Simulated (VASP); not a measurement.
These are PBE GGA, VASP's PBE PAW potentials (set 64) (plane waves; VASP) values and carry that method's errors. Each cell was relaxed at this level, without spin-orbit coupling.

Question: Which of these comes out without a gap?
A. ZrS2, P-3m1 (164)
B. SnS2, P-3m1 (164)
C. CuCl, F-43m (216)
D. Cs, Im-3m (229)

Answer: D, Cs, Im-3m (229). The others have gaps of 0.54 eV (CuCl, F-43m (216)), 1.10 eV (ZrS2, P-3m1 (164)), 1.53 eV (SnS2, P-3m1 (164)).
